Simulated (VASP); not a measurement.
Method: r2SCAN meta-GGA, VASP's PBE PAW potentials (set 64) (plane waves; VASP). For the first row: Settings: 520 eV cut-off, 7×7×4 Γ-centred mesh, Gaussian smearing of 0.050 eV, potentials In_d N.

```
system          energy (eV/atom)
--------------  ----------------
InN (wurtzite)          -15.9701
In atom                 -20.1793
N atom                   -4.4319
```

Atoms are spin-polarised in a large box without symmetry, with the spin fixed by Hund's rule, and may not be in the lowest state of each functional; no zero-point energy is added.

What is the cohesive energy per atom of InN?

The references average (2×(-20.1793) + 2×(-4.4319))/4 = -12.3056 eV, so the cohesive energy is -12.3056 − (-15.9701) = 3.665 eV/atom.
